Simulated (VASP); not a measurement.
Input:

```yaml
crystal:
  lattice:
    - [0.00000, 2.63766, 2.63766]
    - [2.63766, 0.00000, 2.63766]
    - [2.63766, 2.63766, 0.00000]
  atoms:
    - { symbol: Co, position: [0.00000, 0.00000, 0.00000] }
    - { symbol: Si, position: [0.25000, 0.25000, 0.25000] }
    - { symbol: Si, position: [0.75000, 0.75000, 0.75000] }
```

The numbers are results of LDA (Ceperley-Alder, Perdew-Zunger), VASP's LDA PAW potentials (set 64) (plane waves; VASP 6.6.1), not measurements. Run with 480 eV cut-off, 14×14×14 Γ-centred mesh, first-order Methfessel-Paxton smearing of 0.10 eV, potentials Co Si.

Each row applies one change to this cell, which was relaxed at other settings and keeps the small stress of the first row; at a fixed cut-off the stress holds a Pulay part, so it need not integrate to ΔE exactly. Stress is in GPa, positive when the cell is compressed.

```csv
change,ΔE (meV/atom),σxx,σyy,σzz,"largest shear component, with its sign (GPa)",largest force (eV/Å)
none,0.0,0.03,0.03,0.03,0.00,0.000
isotropic strain of +0.5 %,1.6,-2.93,-2.93,-2.93,0.00,0.000
isotropic strain of -0.5 %,1.9,3.22,3.22,3.22,0.00,0.000
isotropic strain of +1.0 %,6.5,-5.66,-5.66,-5.66,0.00,0.000
isotropic strain of -1.0 %,7.6,6.69,6.69,6.69,0.00,0.000
isotropic strain of +1.5 %,14.6,-8.20,-8.20,-8.20,0.00,0.000
isotropic strain of -1.5 %,17.1,10.35,10.35,10.35,0.00,0.000
isotropic strain of +2.0 %,___,___,___,___,___,___
isotropic strain of -2.0 %,30.7,14.27,14.27,14.27,0.00,0.000
isotropic strain of +2.5 %,___,___,___,___,___,___
isotropic strain of -2.5 %,48.6,18.47,18.47,18.47,0.00,0.000
isotropic strain of +3.0 %,56.0,-14.70,-14.70,-14.70,0.00,0.000
isotropic strain of -3.0 %,71.1,22.97,22.97,22.97,0.00,0.000
```

Question: What belongs in the gaps?

Answer: 
- isotropic strain of +2.0 %, ΔE (meV/atom): 25.6
- isotropic strain of +2.0 %, σxx: -10.56
- isotropic strain of +2.0 %, σyy: -10.56
- isotropic strain of +2.0 %, σzz: -10.56
- isotropic strain of +2.0 %, largest shear component, with its sign (GPa): 0.00
- isotropic strain of +2.0 %, largest force (eV/Å): 0.000
- isotropic strain of +2.5 %, ΔE (meV/atom): 39.5
- isotropic strain of +2.5 %, σxx: -12.75
- isotropic strain of +2.5 %, σyy: -12.75
- isotropic strain of +2.5 %, σzz: -12.75
- isotropic strain of +2.5 %, largest shear component, with its sign (GPa): 0.00
- isotropic strain of +2.5 %, largest force (eV/Å): 0.000

Failed runs are left out, and for metals the shear rows, which the mesh's noise covers.

The compound is CoSi2 in the fluorite structure. The run is not spin-polarised, so no magnetic state was tried. The electron count is odd and the run is not spin-polarised, which forces a metal.
